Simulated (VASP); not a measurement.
A convergence study with VASP on MgSe (space group P6_3mc): one setting is varied, all else stays as given below, so the limit is that of these other settings.

```yaml
crystal:
  lattice:
    - [4.22147, 0.00000, 0.00000]
    - [-2.11074, 3.65590, 0.00000]
    - [0.00000, 0.00000, 6.81672]
  atoms:
    - { symbol: Mg, position: [0.66667, 0.33333, 0.49831] }
    - { symbol: Mg, position: [0.33333, 0.66667, 0.99831] }
    - { symbol: Se, position: [0.66667, 0.33333, 0.87669] }
    - { symbol: Se, position: [0.33333, 0.66667, 0.37669] }
```

The numbers are results of PBE GGA, VASP's PBE PAW potentials (set 64) (plane waves; VASP), not measurements. The tightest run used: 550 eV cut-off, 15×15×9 Γ-centred mesh, tetrahedra with Blöchl corrections, potentials Mg Se.

The settings run are 3×3×2 mesh; 4×4×2 mesh; 5×5×3 mesh; 6×6×3 mesh; 7×7×4 mesh; 8×8×5 mesh; 9×9×5 mesh; 10×10×6 mesh; 11×11×6 mesh; 12×12×7 mesh; 13×13×7 mesh; 14×14×8 mesh; 15×15×9 mesh. From which on does the energy per atom stay within 0.01 eV/atom of the tightest run?

From 4×4×2 mesh on: it is off by 0.0055 there and by no more than 0.01 in any finer run, while 3×3×2 mesh is off by 0.0294.
| setting | E (eV/atom) | pressure (GPa) | largest force (eV/Å) | irreducible k-points | difference judged (eV/atom) |
|---|---|---|---|---|---|
| 3×3×2 mesh | -3.7338 | 1.32 | 0.017 | 6 | 0.0294 |
| 4×4×2 mesh | -3.7576 | 1.12 | 0.011 | 8 | 0.0055 |
| 5×5×3 mesh | -3.7619 | 1.09 | 0.010 | 10 | 0.0013 |
| 6×6×3 mesh | -3.7627 | 1.08 | 0.010 | 14 | 0.0004 |
| 7×7×4 mesh | -3.7631 | 1.07 | 0.010 | 24 | 0.0001 |
| 8×8×5 mesh | -3.7631 | 1.07 | 0.010 | 30 | 0.0000 |
| 9×9×5 mesh | -3.7631 | 1.07 | 0.010 | 36 | 0.0000 |
| 10×10×6 mesh | -3.7631 | 1.07 | 0.010 | 56 | 0.0000 |
| 11×11×6 mesh | -3.7631 | 1.07 | 0.010 | 64 | 0.0000 |
| 12×12×7 mesh | -3.7631 | 1.07 | 0.010 | 76 | 0.0000 |
| 13×13×7 mesh | -3.7631 | 1.07 | 0.010 | 84 | 0.0000 |
| 14×14×8 mesh | -3.7631 | 1.07 | 0.010 | 120 | 0.0000 |
| 15×15×9 mesh | -3.7631 | 1.07 | 0.010 | 135 | 0.0000 |

Left out are rungs that failed or repeat a setting and relaxations that didn't move; long series are thinned to 24 rows.

The structure comes from a computed database's MgSe entry (P6_3mc); how it stands against other phases isn't given here. The cell was not relaxed at this level.
